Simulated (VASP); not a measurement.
# TiGa2 (P4/mmm) in VASP: further runs

TiGa2 is run at these levels: PBE; tasks: single point, relaxation of cell and atoms.

Program: VASP 6.6.1. These are calculated values, not measurements. Logs are shortened: lines on timing, memory, paths and dates and some standing lists are left out, and cuts for length are marked.

## 1. The cell of the first run

It takes space group P4/mmm (No. 123, tetragonal). The conventional cell has a = 2.803 Å, b = 2.803 Å, c = 6.524 Å, α = 90.00°, β = 90.00°, γ = 90.00°. Ti (site symmetry 4/mmm) has 4 Ti at 2.80 Å and 8 Ga at 2.81 Å within 3.7 Å. Ga (site symmetry 4mm) has 5 Ga at 2.54 to 2.80 Å and 4 Ti at 2.81 Å within 3.4 Å.

The cell was generated, and may not be a known phase.

## 2. Single point, PBE

INCAR

```
SYSTEM = TiGa2
PREC = Accurate
ENCUT = 520
EDIFF = 1E-6
ISMEAR = 0
SIGMA = 0.1
LREAL = .False.
LASPH = .True.
NELM = 100
ALGO = Normal
ISIF = 2
LWAVE = .False.
LCHARG = .True.
GGA = PE
LELF = .True.
LVHAR = .True.
NBANDS = 26
```

KPOINTS

```
Automatic mesh
0
Gamma
  16 16 8
  0 0 0
```

POSCAR

```
TiGa2
1.0
    2.8029442148      0.0000000000      0.0000000000
    0.0000000000      2.8029442148      0.0000000000
    0.0000000000      0.0000000000      6.5240921903
Ti Ga
1 2
Direct
    0.0000000000      0.0000000000      0.5000000000
    0.5000000000      0.5000000000      0.1946377253
    0.5000000000      0.5000000000      0.8053622747
```

Potentials or basis: VASP PAW PBE potentials, release 64 (Ti_sv, Ga_d).

On the command line:

```sh
> cat potpaw_PBE.64/Ti_sv/POTCAR potpaw_PBE.64/Ga_d/POTCAR > POTCAR
> mpirun -np 1 vasp_std > vasp.out
```

OUTCAR:

```text
SYSTEM = TiGa2
   PREC = Accurate
   ENCUT = 520
   EDIFF = 1E-6
   ISMEAR = 0
   LREAL = .False.
   LASPH = .True.
   NELM = 100
   ISIF = 2
   GGA = PE

 ion  position               nearest neighbor table
   1  0.000  0.000  0.500-   2 2.81   3 2.81   2 2.81   3 2.81   2 2.81   3 2.81   2 2.81   3 2.81

   2  0.500  0.500  0.195-   3 2.54   1 2.81   1 2.81   1 2.81   1 2.81
   3  0.500  0.500  0.805-   2 2.54   1 2.81   1 2.81   1 2.81   1 2.81

  LATTYP: Found a simple tetragonal cell.
 ALAT       =     2.8029442148
 C/A-ratio  =     2.3275854567

  Lattice vectors:

 A1 = (   2.8029442148,   0.0000000000,   0.0000000000)
 A2 = (   0.0000000000,   2.8029442148,   0.0000000000)
 A3 = (   0.0000000000,   0.0000000000,   6.5240921903)

Analysis of symmetry for initial positions (statically):
=====================================================================
 Subroutine PRICEL returns:
 Original cell was already a primitive cell.

 Routine SETGRP: Setting up the symmetry group for a
 simple tetragonal supercell.

 Subroutine GETGRP returns: Found 16 space group operations
 (whereof 16 operations were pure point group operations)
 out of a pool of 16 trial point group operations.

The static configuration has the point symmetry D_4h.

Analysis of symmetry for dynamics (positions and initial velocities):
=====================================================================
 Subroutine PRICEL returns:
 Original cell was already a primitive cell.

 Routine SETGRP: Setting up the symmetry group for a
 simple tetragonal supercell.

 Subroutine GETGRP returns: Found 16 space group operations
 (whereof 16 operations were pure point group operations)
 out of a pool of 16 trial point group operations.

The dynamic configuration has the point symmetry D_4h.

 Subroutine INISYM returns: Found 16 space group operations
 (whereof 16 operations are pure point group operations),
 and found     1 'primitive' translations

----------------------------------------------------------------------------------------

                                     Primitive cell

  volume of cell :      51.2565

  direct lattice vectors                    reciprocal lattice vectors
     2.802944215  0.000000000  0.000000000     0.356767714  0.000000000  0.000000000
     0.000000000  2.802944215  0.000000000     0.000000000  0.356767714  0.000000000
     0.000000000  0.000000000  6.524092190     0.000000000  0.000000000  0.153278030

  length of vectors
     2.802944215  2.802944215  6.524092190     0.356767714  0.356767714  0.153278030

  position of ions in fractional coordinates (direct lattice)
     0.000000000  0.000000000  0.500000000
     0.500000000  0.500000000  0.194637725
     0.500000000  0.500000000  0.805362275

  ion indices of the primitive-cell ions
   primitive index   ion index
                 1           1
                 2           2
                 3           3

----------------------------------------------------------------------------------------

 KPOINTS: Automatic mesh

Automatic generation of k-mesh.
 Grid dimensions read from file:
 generate k-points for:   16   16    8

 Generating k-lattice:

  Cartesian coordinates                     Fractional coordinates (reciprocal lattice)
     0.022297982  0.000000000  0.000000000     0.062500000  0.000000000  0.000000000
     0.000000000  0.022297982  0.000000000     0.000000000  0.062500000  0.000000000
     0.000000000  0.000000000  0.019159754     0.000000000  0.000000000  0.125000000

  Length of vectors
     0.022297982  0.022297982  0.019159754

  Shift w.r.t. Gamma in fractional coordinates (k-lattice)
     0.000000000  0.000000000  0.000000000

 Subroutine IBZKPT returns following result:
 ===========================================

 Found    225 irreducible k-points:

 Following reciprocal coordinates:
            Coordinates               Weight
  0.000000  0.000000  0.000000      1.000000
  0.062500  0.000000  0.000000      4.000000
  0.125000  0.000000  0.000000      4.000000
  0.187500  0.000000  0.000000      4.000000
  0.250000  0.000000  0.000000      4.000000
  0.312500  0.000000  0.000000      4.000000
[... 16 lines left out ...]
  0.437500  0.125000  0.000000      8.000000
  0.500000  0.125000  0.000000      4.000000
 [... further k-points ...]
   k-points           NKPTS =    225   k-points in BZ     NKDIM =    225   number of bands    NBANDS=     26
   number of dos      NEDOS =    301   number of ions     NIONS =      3
   total plane-waves  NPLWV =  28800
   dimension x,y,z NGX =    24 NGY =   24 NGZ =   50
   dimension x,y,z NGXF=    48 NGYF=   48 NGZF=  100
   ions per type =               1   2
   NGX,Y,Z   is equivalent  to a cutoff of  14.23, 14.23, 12.74 a.u.
   NGXF,Y,Z  is equivalent  to a cutoff of  28.47, 28.47, 25.48 a.u.
 SYSTEM =  TiGa2
   PREC   = accura    normal or accurate (medium, high low for compatibility)
   ISTART =      0    job   : 0-new  1-cont  2-samecut
[... 53 lines left out ...]

  energy without entropy =      -14.54603873  energy(sigma->0) =      -14.55177190

 E-fermi :   6.6904     XC(G=0): -11.4673

 val. band max:        6.6865694900   @ k =   0.2500   0.2500   0.5000
 cond. band min:       6.6908567197   @ k =   0.3750   0.3750   0.3750
 fundamental gap:      0.0042872297
 Fermi energy:         6.6904253261

 k-point     1 :       0.0000    0.0000    0.0000
  band No.  band energies     occupation
      1     -49.9112      2.00000
      2     -26.2755      2.00000
      3     -25.8783      2.00000
      4     -25.8783      2.00000
      5      -7.9968      2.00000
      6      -7.9617      2.00000
[... 18 lines left out ...]
     25      14.8398      0.00000
     26      15.6190      0.00000

 k-point     2 :       0.0625    0.0000    0.0000
  band No.  band energies     occupation
      1     -49.9088      2.00000
      2     -26.2730      2.00000
      3     -25.8983      2.00000
      4     -25.8766      2.00000
      5      -7.9887      2.00000
      6      -7.9535      2.00000
[... 18 lines left out ...]
     25      14.9409      0.00000
     26      15.6242      0.00000

 k-point     3 :       0.1250    0.0000    0.0000
  band No.  band energies     occupation
      1     -49.9020      2.00000
      2     -26.2660      2.00000
      3     -25.9549      2.00000
      4     -25.8717      2.00000
      5      -7.9728      2.00000
      6      -7.9328      2.00000
[... 18 lines left out ...]
     25      15.2046      0.00000
     26      15.2314      0.00000

 k-point     4 :       0.1875    0.0000    0.0000
  band No.  band energies     occupation
      1     -49.8917      2.00000
      2     -26.2553      2.00000
      3     -26.0390      2.00000
      4     -25.8643      2.00000
      5      -7.9614      2.00000
      6      -7.9030      2.00000
[... 18 lines left out ...]
     25      13.7332      0.00000
     26      15.6696      0.00000

 k-point     5 :       0.2500    0.0000    0.0000
  band No.  band energies     occupation
      1     -49.8796      2.00000
      2     -26.2427      2.00000
      3     -26.1370      2.00000
      4     -25.8557      2.00000
      5      -7.9526      2.00000
      6      -7.8751      2.00000
[... 18 lines left out ...]
     25      13.5298      0.00000
     26      15.3369      0.00000

 k-point     6 :       0.3125    0.0000    0.0000
  band No.  band energies     occupation
      1     -49.8674      2.00000
      2     -26.2340      2.00000
      3     -26.2301      2.00000
      4     -25.8470      2.00000
      5      -7.9449      2.00000
      6      -7.8523      2.00000
[... 427 lines left out ...]
 k-point    21 :       0.3125    0.1250    0.0000
  band No.  band energies     occupation
      1     -49.8584      2.00000
      2     -26.2246      2.00000
      3     -26.2212      2.00000
      4     -25.9205      2.00000
      5      -7.9098      2.00000
      6      -7.8131      2.00000
[... 18 lines left out ...]
     25      14.1486      0.00000
     26      14.5269      0.00000

 k-point    22 :       0.3750    0.1250    0.0000
  band No.  band energies     occupation
      1     -49.8481      2.00000
      2     -26.3052      2.00000
      3     -26.2107      2.00000
      4     -25.9125      2.00000
      5      -7.9042      2.00000
      6      -7.8444      2.00000
[... 18 lines left out ...]
     25      13.5543      0.00000
     26      14.8846      0.00000

 k-point    23 :       0.4375    0.1250    0.0000
  band No.  band energies     occupation
      1     -49.8412      2.00000
      2     -26.3587      2.00000
      3     -26.2036      2.00000
      4     -25.9071      2.00000
      5      -7.9004      2.00000
      6      -7.8652      2.00000
[... 18 lines left out ...]
     25      12.9643      0.00000
     26      15.3793      0.00000

 k-point    24 :       0.5000    0.1250    0.0000
  band No.  band energies     occupation
      1     -49.8388      2.00000
      2     -26.3774      2.00000
      3     -26.2011      2.00000
      4     -25.9052      2.00000
      5      -7.8989      2.00000
      6      -7.8726      2.00000
[... 18 lines left out ...]
     25      12.7738      0.00000
     26      15.5486      0.00000

 [... further k-points ...]
[... 5 lines left out ...]
  --------------------------------------------------------------------------------------
  -------------------------------------------------------------------------------------
  Total        0.0115276      0.0115276      0.0386078      0.0000000      0.0000000      0.0000000
  in kB        0.3603304      0.3603304      1.2068047      0.0000000      0.0000000      0.0000000
  external PRESSURE =       0.6424885 kB  Pullay stress =       0.0000000 kB

 VOLUME and BASIS-vectors are now :
 -----------------------------------------------------------------------------
  energy-cutoff  :      520.00
  volume of cell :       51.26
      direct lattice vectors                 reciprocal lattice vectors
     2.802944215  0.000000000  0.000000000     0.356767714  0.000000000  0.000000000
     0.000000000  2.802944215  0.000000000     0.000000000  0.356767714  0.000000000
     0.000000000  0.000000000  6.524092190     0.000000000  0.000000000  0.153278030

 POSITION                                       TOTAL-FORCE (eV/Angst)
 -----------------------------------------------------------------------------------
      0.00000      0.00000      3.26205        -0.000000      0.000000      0.000000
      1.40147      1.40147      1.26983        -0.000000      0.000000      0.004954
      1.40147      1.40147      5.25426         0.000000     -0.000000     -0.004954
 -----------------------------------------------------------------------------------
    total drift:                                0.000000     -0.000000      0.000000

  FREE ENERGIE OF THE ION-ELECTRON SYSTEM (eV)
  ---------------------------------------------------
  free  energy   TOTEN  =       -14.5575050736 eV

  energy  without entropy=      -14.5460387270  energy(sigma->0) =      -14.55177190
```

Wall time 97 s (1 thread of Intel Xeon 6975P-C (Granite Rapids), shared host); peak memory 0.38 GiB.

What came out:

| Property | Result |
| --- | --- |
| Free energy | -14.5575 eV |
| Pressure | 0.1 GPa |
| Largest force | 0.005 eV/Å |
| Band gap on the k mesh | zero (bands 19 and 20 overlap by 1.26 eV) |

Forces in eV/Å, atoms in the order of the input:
```
Ti   0.000  0.000  0.000
Ga   0.000  0.000  0.005
Ga   0.000  0.000 -0.005
```

Levels at points of the mesh, in eV from the Fermi level:
```
           k point  band 17  band 18  band 19  band 20  band 21  band 22
(0.00, 0.00, 0.00)    -4.80    -0.79    -0.02     2.08     2.08     3.34
(0.50, 0.00, 0.00)    -4.31    -1.65    -1.04    -0.45     1.77     2.49
(0.50, 0.50, 0.00)    -1.37    -0.70    -0.70    -0.56     1.05     1.15
(0.00, 0.00, 0.50)    -1.99    -1.78    -0.79     2.05     2.05     2.97
(0.50, 0.00, 0.50)    -3.46    -3.23    -1.36    -0.19     1.78     2.53
(0.50, 0.50, 0.50)    -1.94    -1.63     0.70     0.70     1.31     2.55
```

## 3. Relaxation of cell and atoms, PBE

INCAR

```
PREC     = Accurate       # precision mode
ENCUT    = 600            # plane-wave cutoff, eV
EDIFF    = 1E-6           # SCF threshold, eV
ISMEAR   = 0              # smearing method
SIGMA    = 0.1            # smearing width, eV
LREAL    = F              # projectors in reciprocal space
LASPH    = T              # aspherical terms in the spheres
NELM     = 100            # most SCF steps
ALGO     = Normal         # electronic algorithm
ISIF     = 3              # what is computed and relaxed
LWAVE    = F              # write WAVECAR
LCHARG   = F              # write CHGCAR
GGA      = PE             # functional
IBRION   = 2              # ionic algorithm
NSW      = 100            # ionic steps
EDIFFG   = -0.01          # ionic threshold
```

KPOINTS

```
Automatic mesh
0
Gamma
  16 16 8
```

POSCAR

```
TiGa2
1.0
    2.8058953163      0.0000000000      0.0000000000
    0.0000000000      2.8058953163      0.0000000000
    0.0000000000      0.0000000000      6.5135486755
Ti Ga
1 2
Direct
    0.0000000000      0.0000000000      0.5000000000
    0.5000000000      0.5000000000      0.1952973258
    0.5000000000      0.5000000000      0.8047026742
```

Potentials or basis: VASP PAW PBE potentials, release 64 (Ti_sv, Ga_d).

On the command line:

```sh
> cat potpaw_PBE.64/Ti_sv/POTCAR potpaw_PBE.64/Ga_d/POTCAR > POTCAR
> mpirun -np 1 vasp_std > vasp.out
```

Run time: 5.3 min. Hardware: 1 thread of Intel Xeon 6975P-C (Granite Rapids), shared host; peak memory 0.42 GiB.

The run converged. Its results:

| Property | Result |
| --- | --- |
| Free energy | -14.5572 eV |
| Relaxed volume | 17.11 Å³/atom |
| Relaxed cell | a = 2.805 Å, b = 2.805 Å, c = 6.527 Å, α = 90.00°, β = 90.00°, γ = 90.00° |
| Space group after relaxing (to 0.1 Å) | P4/mmm (No. 123) |
| Energy gained by relaxing | 0.1 meV/atom |
| Ionic steps | 5 |
| Pressure after relaxing | -0.1 GPa |
| Band gap on the k mesh | zero (bands 19 and 20 overlap by 1.26 eV) |

Step by step:
```tsv
step	energy change (eV)	largest force (eV/Å)	pressure (GPa)	volume (Å³)
1	0.0000	0.0377	0.12	51.28
2	-0.0002	0.0171	-0.09	51.38
3	-0.0002	0.0137	-0.17	51.39
4	-0.0002	0.0041	0.09	51.33
5	-0.0002	0.0011	-0.08	51.34
```

Final structure:
```
Ti Ga
1.0
     2.80466    0.00000    0.00000
     0.00000    2.80466    0.00000
     0.00000    0.00000    6.52695
Ti Ga
1 2
Cartesian
  0.0000 0.0000 3.2635
  1.4023 1.4023 1.2709
  1.4023 1.4023 5.2560
```

Levels at points of the mesh, in eV from the Fermi level:
```csv
k point,band 17,band 18,band 19,band 20,band 21,band 22
"(0.00, 0.00, 0.00)",-4.79,-0.78,-0.02,2.08,2.08,3.33
"(0.50, 0.00, 0.00)",-4.30,-1.65,-1.04,-0.45,1.77,2.49
"(0.50, 0.50, 0.00)",-1.37,-0.70,-0.70,-0.56,1.04,1.15
"(0.00, 0.00, 0.50)",-1.99,-1.78,-0.78,2.05,2.05,2.97
"(0.50, 0.00, 0.50)",-3.46,-3.23,-1.35,-0.19,1.77,2.53
"(0.50, 0.50, 0.50)",-1.93,-1.64,0.70,0.70,1.30,2.54
```

## 4. Single point, PBE, collinear spin

INCAR

```
PREC = Accurate ; ENCUT = 520
EDIFF = 1E-6 ; ISMEAR = 0
SIGMA = 0.1 ; LREAL = False
LASPH = True ; NELM = 150
ALGO = Normal ; ISIF = 2
LWAVE = False ; LCHARG = False
ISPIN = 2 ; MAGMOM = 1 0 0
LORBIT = 11 ; LMAXMIX = 4
GGA = PE ; NBANDS = 30
```

KPOINTS

```
Automatic mesh
0
Gamma
  6 6 4
```

POSCAR is that of step 3.

On the command line:

```sh
> cat potpaw_PBE.64/Ti_sv/POTCAR potpaw_PBE.64/Ga_d/POTCAR > POTCAR
> mpirun -np 1 vasp_std > vasp.out
```

It took 42 s on 1 thread of Intel Xeon 6975P-C (Granite Rapids), shared host; peak memory 0.22 GiB.

Results (log left out):

```
Free energy                                           : -14.5585 eV
Pressure                                              : -0.1 GPa
Largest force                                         : 0.017 eV/Å
Band gap on the k mesh                                : zero (filled and empty bands overlap)
Net moment                                            : 0.00 μB per cell
Valence electrons inside the program's atomic spheres : Ti 10.29; Ga 11.66
```

Forces on the atoms (eV/Å):
```
Ti   0.000  0.000  0.000
Ga   0.000  0.000  0.017
Ga   0.000  0.000 -0.017
```

Stress tensor (GPa, compression positive):
```
-0.09  0.00  0.00
 0.00 -0.09  0.00
 0.00  0.00  0.00
```

Levels at points of the mesh, in eV from the Fermi level:
Spin up:
```tsv
k point	band 15	band 16	band 17	band 18	band 19	band 20	band 21	band 22	band 23	band 24
(0.00, 0.00, 0.00)	-10.07	-7.20	-4.74	-0.74	0.05	2.12	2.12	3.37	4.63	8.18
(0.50, 0.00, 0.00)	-5.96	-4.61	-4.25	-1.59	-1.00	-0.40	1.81	2.56	2.57	2.62
(0.50, 0.50, 0.00)	-3.50	-1.33	-1.33	-0.64	-0.64	-0.51	1.09	1.20	4.28	4.69
(0.00, 0.00, 0.50)	-9.52	-8.63	-1.93	-1.70	-0.74	2.09	2.09	3.05	3.37	9.28
(0.50, 0.00, 0.50)	-6.08	-4.38	-3.39	-3.18	-1.30	-0.13	1.81	2.57	3.73	4.10
(0.50, 0.50, 0.50)	-3.30	-1.89	-1.89	-1.59	0.74	0.74	1.36	2.62	2.62	3.84
```
Spin down:
```
           k point  band 15  band 16  band 17  band 18  band 19  band 20  band 21  band 22  band 23  band 24
(0.00, 0.00, 0.00)   -10.07    -7.20    -4.74    -0.74     0.05     2.12     2.12     3.37     4.63     8.18
(0.50, 0.00, 0.00)    -5.96    -4.61    -4.25    -1.59    -1.00    -0.40     1.81     2.56     2.57     2.62
(0.50, 0.50, 0.00)    -3.50    -1.33    -1.33    -0.64    -0.64    -0.51     1.09     1.20     4.28     4.69
(0.00, 0.00, 0.50)    -9.52    -8.63    -1.93    -1.70    -0.74     2.09     2.09     3.05     3.37     9.28
(0.50, 0.00, 0.50)    -6.08    -4.38    -3.39    -3.18    -1.30    -0.13     1.81     2.57     3.73     4.10
(0.50, 0.50, 0.50)    -3.29    -1.89    -1.89    -1.59     0.74     0.74     1.36     2.62     2.62     3.84
```

Caveat: the k points lie up to 0.37 Å⁻¹ apart, too coarse for converged energies and pressures of a metal.

## 5. Overview

```csv
task,spin,cell,k mesh,cutoff (eV),gap on the mesh (eV),pressure (GPa)
single point,off,"a = 2.803, b = 2.803, c = 6.524 Å, 3 atoms, atomic positions A",16 × 16 × 8,520,none,0.1
relaxation of cell and atoms,off,"relaxed from a = 2.806, b = 2.806, c = 6.514 Å, 3 atoms, atomic positions B",16 × 16 × 8,600,none,-0.1
single point,collinear,"a = 2.806, b = 2.806, c = 6.514 Å, 3 atoms, atomic positions B",6 × 6 × 4,520,none,-0.1
```

Alike in all rows: level PBE; potentials or basis VASP PAW PBE potentials, release 64 (Ti_sv, Ga_d); smearing gaussian 0.1 eV.

Caveats: some runs use coarse meshes.

Total energies depend on the potentials used, so only differences within one code and one set of settings carry meaning.

The gap in the log of VASP goes by the Fermi energy; the results here count the filled bands.